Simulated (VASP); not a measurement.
# LaN (Pm-3m) in VASP: further runs, part 2 of 3

VASP 6.6.1. Earlier steps stand in the parts before.

## Step 4: Relaxation of cell and atoms, PBE

This run uses another cell than the first one, of 20.88 Å³/atom, 1.307 times its volume.

Input file INCAR:

```
SYSTEM = LaN
  PREC = Accurate
  ENCUT = 600
  EDIFF = 1E-7
  ISMEAR = 0
  SIGMA = 0.1
  LREAL = .False.
  LASPH = .True.
  NELM = 200
  ALGO = Normal
  ISIF = 3
  LWAVE = .False.
  LCHARG = .False.
  GGA = PE
  IBRION = 2
  NSW = 90
  EDIFFG = -0.04
  GGA_COMPAT = .False.
  NELMIN = 4
  LMAXMIX = 6
```

Input file KPOINTS:

```
regular mesh
0
Gamma
  6 6 6
  0 0 0
```

Input file POSCAR:

```
LaN
1.0
    3.4691978800      0.0000000000      0.0000000000
    0.0000000000      3.4691978800      0.0000000000
    0.0000000000      0.0000000000      3.4691978800
La N
1 1
Direct
    0.5000000000      0.5000000000      0.5000000000
    0.0000000000      0.0000000000      0.0000000000
```

Potentials or basis: VASP PAW PBE potentials, release 64 (La, N).

Launch:

```console
> cat potpaw_PBE.64/La/POTCAR potpaw_PBE.64/N/POTCAR > POTCAR
> mpirun -np 1 vasp_std > vasp.out
```

OUTCAR:

```text
SYSTEM = LaN
   PREC = Accurate
   ENCUT = 600
   EDIFF = 1E-7
   ISMEAR = 0
   LREAL = .False.
   LASPH = .True.
   NELM = 200
   ISIF = 3
   GGA = PE
   IBRION = 2
   NSW = 90
   EDIFFG = -0.04
   NELMIN = 4

 ion  position               nearest neighbor table
   1  0.500  0.500  0.500-
   2  0.000  0.000  0.000-

  LATTYP: Found a simple cubic cell.
 ALAT       =     3.4691978800

  Lattice vectors:

 A1 = (   3.4691978800,   0.0000000000,   0.0000000000)
 A2 = (   0.0000000000,   3.4691978800,   0.0000000000)
 A3 = (   0.0000000000,   0.0000000000,   3.4691978800)

Analysis of symmetry for initial positions (statically):
=====================================================================
 Subroutine PRICEL returns:
 Original cell was already a primitive cell.

 Routine SETGRP: Setting up the symmetry group for a
 simple cubic supercell.

 Subroutine GETGRP returns: Found 48 space group operations
 (whereof 48 operations were pure point group operations)
 out of a pool of 48 trial point group operations.

The static configuration has the point symmetry O_h .

Analysis of symmetry for dynamics (positions and initial velocities):
=====================================================================
 Subroutine PRICEL returns:
 Original cell was already a primitive cell.

 Routine SETGRP: Setting up the symmetry group for a
 simple cubic supercell.

 Subroutine GETGRP returns: Found 48 space group operations
 (whereof 48 operations were pure point group operations)
 out of a pool of 48 trial point group operations.

The dynamic configuration has the point symmetry O_h .

 Subroutine INISYM returns: Found 48 space group operations
 (whereof 48 operations are pure point group operations),
 and found     1 'primitive' translations

----------------------------------------------------------------------------------------

                                     Primitive cell

  volume of cell :      41.7530

  direct lattice vectors                    reciprocal lattice vectors
     3.469197880  0.000000000  0.000000000     0.288251070  0.000000000  0.000000000
     0.000000000  3.469197880  0.000000000     0.000000000  0.288251070  0.000000000
     0.000000000  0.000000000  3.469197880     0.000000000  0.000000000  0.288251070

  length of vectors
     3.469197880  3.469197880  3.469197880     0.288251070  0.288251070  0.288251070

  position of ions in fractional coordinates (direct lattice)
     0.500000000  0.500000000  0.500000000
     0.000000000  0.000000000  0.000000000

  ion indices of the primitive-cell ions
   primitive index   ion index
                 1           1
                 2           2

----------------------------------------------------------------------------------------

 KPOINTS: regular mesh

Automatic generation of k-mesh.
 Grid dimensions read from file:
 generate k-points for:    6    6    6

 Generating k-lattice:

[... 36 lines left out ...]
  0.500000  0.500000  0.333333      6.000000
  0.500000  0.500000  0.500000      1.000000
   k-points           NKPTS =     20   k-points in BZ     NKDIM =     20   number of bands    NBANDS=     12
   number of dos      NEDOS =    301   number of ions     NIONS =      2
   total plane-waves  NPLWV =  21952
   dimension x,y,z NGX =    28 NGY =   28 NGZ =   28
   dimension x,y,z NGXF=    56 NGYF=   56 NGZF=   56
   ions per type =               1   1
   NGX,Y,Z   is equivalent  to a cutoff of  13.42, 13.42, 13.42 a.u.
   NGXF,Y,Z  is equivalent  to a cutoff of  26.84, 26.84, 26.84 a.u.
 SYSTEM =  LaN
   PREC   = accura    normal or accurate (medium, high low for compatibility)
   ISTART =      0    job   : 0-new  1-cont  2-samecut
   ICHARG =      2    charge: 1-file 2-atom 10-const
   ISPIN  =      1    spin polarized calculation?
   LNONCOLLINEAR =      F non collinear calculations
   LSORBIT =      F    spin-orbit coupling
   LASPH  =      T    aspherical Exc in radial PAW
   ENCUT  =  600.0 eV  44.10 Ry    6.64 a.u.   6.93  6.93  6.93*2*pi/ulx,y,z
   NELM   =    200;   NELMIN=  4; NELMDL= -5     # of ELM steps
   EDIFF  = 0.1E-06   stopping-criterion for ELM
   LREAL  =      F    real-space projection
   EDIFFG = -.4E-01   stopping-criterion for IOM
   NSW    =     90    number of steps for IOM
   IBRION =      2    ionic relax: 0-MD 1-quasi-New 2-CG
   NFREE  =      1    steps in history (QN), initial steepest desc. (CG)
   ISIF   =      3    stress and relaxation
   ISYM   =      2    0-nonsym 1-usesym 2-fastsym
   POTIM  = 0.5000    time-step for ionic-motion
   TEBEG  =    0.0;   TEEND  =   0.0 temperature during run
   PSTRESS=    0.0 pullay stress
   NELECT =      16.0000    total number of electrons
   NUPDOWN=      -1.0000    fix difference up-down
   EMIN   =  10.00;   EMAX   =-10.00  energy-range for DOS
   EFERMI =   0.00;   METHOD = LEGACY
   ISMEAR =     0;   SIGMA  =   0.10  broadening in eV -4-tet -1-fermi 0-gaus
   EFERMI_NEDOS =   21; number of points for ismear=-14 and -15
   IALGO  =     38    algorithm
   IMIX   =      4    mixing-type and parameters
     AMIX     =   0.40;   BMIX     =  1.00
     AMIX_MAG =   1.60;   BMIX_MAG =  1.00
  volume/ion in A,a.u.               =      20.88       140.88
  Fermi-wavevector in a.u.,A,eV,Ry     =   1.189102  2.247077 19.238140  1.413963
  Thomas-Fermi vector in A             =   2.325217
   LORBIT       =      0    0 simple, 1 ext, 2 COOP (PROOUT), +10 PAW based schemes
   GGA     = PE    functional components
   LHFCALC =     F    Hartree Fock is set to
   AEXX    =    0.0000 exact exchange contribution
   IVDW    =     0    specifies the selected vdW correction
   LEPSILON=     F    determine dielectric tensor
   LRPA    =     F    only Hartree local field effects (RPA)
 conjugate gradient relaxation of ions
 non-spin polarized calculation
 Gauss-broadening in eV      SIGMA  =   0.10
  energy-cutoff  :      600.00
  volume of cell :       41.75
 maximum number of plane-waves:      1412
 NGX is ok and might be reduce to    28
   NGX = 13   NGY = 13   NGZ = 13

--------------------------------------- Ionic step        1  -------------------------------------------

 number of electron      16.0000000 magnetization

 Free energy of the ion-electron system (eV)
  ---------------------------------------------------
  ext. energy  EPLUGINS =         0.00000000
  ---------------------------------------------------
  free energy    TOTEN  =       -13.93881816 eV

  energy without entropy =      -13.93403041  energy(sigma->0) =      -13.93642428

------------------------ aborting loop because EDIFF is reached ----------------------------------------

  FORCE on cell =-STRESS in cart. coord.  units (eV):
  Direction    XX          YY          ZZ          XY          YZ          ZX
  --------------------------------------------------------------------------------------
  -------------------------------------------------------------------------------------
  Total       -4.9165305     -4.9165305     -4.9165305      0.0000000      0.0000000     -0.0000000
  in kB     -188.6609892   -188.6609892   -188.6609892      0.0000000      0.0000000     -0.0000000
  external PRESSURE =    -188.6609892 kB  Pullay stress =       0.0000000 kB
[... 23 lines left out ...]
--------------------------------------- Ionic step        2  -------------------------------------------

 number of electron      16.0000000 magnetization

 E-fermi :  11.3218     XC(G=0): -12.0951

 val. band max:       11.3066064124   @ k =   0.1667   0.0000   0.0000
 cond. band min:      11.4641310683   @ k =   0.3333   0.0000   0.0000
 fundamental gap:      0.1575246559
 Fermi energy:        11.3218103448

 k-point     1 :       0.0000    0.0000    0.0000
  band No.  band energies     occupation
      1     -20.8035      2.00000
      2      -2.7322      2.00000
      3      -2.7322      2.00000
      4      -2.7322      2.00000
      5      -1.1941      2.00000
      6      10.6220      2.00000
      7      10.6220      2.00000
      8      11.6568      0.00000
      9      11.6568      0.00000
     10      11.6568      0.00000
     11      14.9672      0.00000
     12      14.9672      0.00000
[... 318 lines left out ...]
--------------------------------------- Ionic step        3  -------------------------------------------

 number of electron      15.9999999 magnetization

 Free energy of the ion-electron system (eV)
  ---------------------------------------------------
  ext. energy  EPLUGINS =         0.00000000
  ---------------------------------------------------
  free energy    TOTEN  =       -14.68563991 eV

  energy without entropy =      -14.68172299  energy(sigma->0) =      -14.68368145

 E-fermi :   9.9666     XC(G=0): -11.5422

 val. band max:        9.9416165815   @ k =   0.1667   0.0000   0.0000
 cond. band min:      10.2131091994   @ k =   0.3333   0.0000   0.0000
 fundamental gap:      0.2714926179
 Fermi energy:         9.9665760087

 k-point     1 :       0.0000    0.0000    0.0000
  band No.  band energies     occupation
      1     -22.1941      2.00000
      2      -4.5339      2.00000
      3      -4.5339      2.00000
      4      -4.5339      2.00000
      5      -2.3493      2.00000
      6       9.4752      2.00000
      7       9.4752      2.00000
      8      10.2200      0.00034
      9      10.2200      0.00034
     10      10.2200      0.00034
     11      13.2422      0.00000
     12      13.2422      0.00000
[... 312 lines left out ...]
  FREE ENERGIE OF THE ION-ELECTRON SYSTEM (eV)
  ---------------------------------------------------
  free  energy   TOTEN  =       -14.6856399105 eV

  energy  without entropy=      -14.6817229867  energy(sigma->0) =      -14.68368145

 reached required accuracy - stopping structural energy minimisation
```

CONTCAR:

```text
LaN
   1.00000000000000
     3.1697782071368410    0.0000000000000000   -0.0000000000000000
     0.0000000000000000    3.1697782071368410    0.0000000000000000
     0.0000000000000000    0.0000000000000000    3.1697782071368410
  La              N
     1     1
Direct
     0.5000000000000000    0.5000000000000000    0.5000000000000000
     0.0000000000000000    0.0000000000000000    0.0000000000000000

  0.00000000E+00  0.00000000E+00  0.00000000E+00
  0.00000000E+00  0.00000000E+00  0.00000000E+00
```

Run time: 39 s. Hardware: 1 thread of Intel Xeon 6975P-C, shared host; peak memory 0.18 GiB.

Results:

```
Free energy                            : -14.6856 eV
Relaxed volume                         : 15.92 Å³/atom
Relaxed cell                           : a = 3.170 Å, b = 3.170 Å, c = 3.170 Å, α = 90.00°, β = 90.00°, γ = 90.00°
Space group after relaxing (to 0.05 Å) : Pm-3m (No. 221)
Energy gained by relaxing              : 373.4 meV/atom
Ionic steps                            : 3
Pressure after relaxing                : -0.2 GPa
Band gap on the k mesh                 : zero (band 8 reaches 10.22 eV, above the bottom of band 9 at 9.94 eV)
```

Step by step:
```
step  energy change (eV)  largest force (eV/Å)  pressure (GPa)  volume (Å³)
   1              0.0000                0.0000          -18.87        41.75
   2             -0.5933                0.0000           16.75        28.59
   3             -0.7468                0.0000           -0.16        31.85
```

Final structure:
```xyz
2
Lattice="3.1698 0.0000 0.0000 0.0000 3.1698 0.0000 0.0000 0.0000 3.1698" Properties=species:S:1:pos:R:3 pbc="T T T"
La    1.5849    1.5849    1.5849
N     0.0000    0.0000    0.0000
```

Levels at points of the mesh, in eV from the Fermi level:
```
           k point  band 5  band 6  band 7  band 8  band 9  band 10  band 11  band 12
(0.00, 0.00, 0.00)  -12.32   -0.49   -0.49    0.25    0.25     0.25     3.28     3.28
(0.50, 0.00, 0.00)  -10.40   -3.25   -0.94   -0.94    0.61     2.50     3.02     3.42
(0.50, 0.50, 0.00)  -12.11   -0.94   -0.94   -0.12    1.71     2.95     3.30     3.30
(0.50, 0.50, 0.50)  -11.30   -4.17   -4.17   -4.17    3.41     3.41     3.41     3.83
```

Caveat: the volume moved by over 15 % at a fixed basis, so the end points are rough; spin-orbit coupling is left out, which moves the levels of the heavy elements.

## Step 5: Single point, PBE

Input file INCAR:

```
PREC = Accurate ; ENCUT = 600
EDIFF = 1E-6 ; ISMEAR = 0
SIGMA = 0.1 ; LREAL = False
LASPH = True ; NELM = 200
ALGO = Normal ; ISIF = 2
LWAVE = False ; LCHARG = False
GGA = PE ; NBANDS = 15
GGA_COMPAT = False ; LMAXMIX = 6
```

Input file KPOINTS:

```
regular mesh
0
Gamma
  18 18 18
```

Input file POSCAR:

```
LaN
1.0
    3.1719087249      0.0000000000      0.0000000000
    0.0000000000      3.1719087249      0.0000000000
    0.0000000000      0.0000000000      3.1719087249
La N
1 1
Direct
    0.5000000000      0.5000000000      0.5000000000
    0.0000000000      0.0000000000      0.0000000000
```

Launch:

```console
> cat potpaw_PBE.64/La/POTCAR potpaw_PBE.64/N/POTCAR > POTCAR
> mpirun -np 1 vasp_std > vasp.out
```

Run time: 93 s. Hardware: 1 thread of Intel Xeon 6975P-C, shared host; peak memory 0.3 GiB.

It converged, with:

- Free energy: -14.6768 eV
- Pressure: -0.3 GPa
- Band gap on the k mesh: zero (band 8 reaches 10.20 eV, above the bottom of band 9 at 9.82 eV)

Levels at points of the mesh, in eV from the Fermi level:
```csv
k point,band 5,band 6,band 7,band 8,band 9,band 10,band 11,band 12
"(0.00, 0.00, 0.00)",-12.36,-0.55,-0.55,0.20,0.20,0.20,3.21,3.21
"(0.50, 0.00, 0.00)",-10.46,-3.31,-0.99,-0.99,0.55,2.44,2.95,3.35
"(0.50, 0.50, 0.00)",-12.16,-0.99,-0.99,-0.17,1.65,2.88,3.24,3.24
"(0.50, 0.50, 0.50)",-11.35,-4.21,-4.21,-4.21,3.34,3.34,3.34,3.76
```

Caveat: spin-orbit coupling is left out, which moves the levels of the heavy elements.

(Continued in part 3 of 3.)
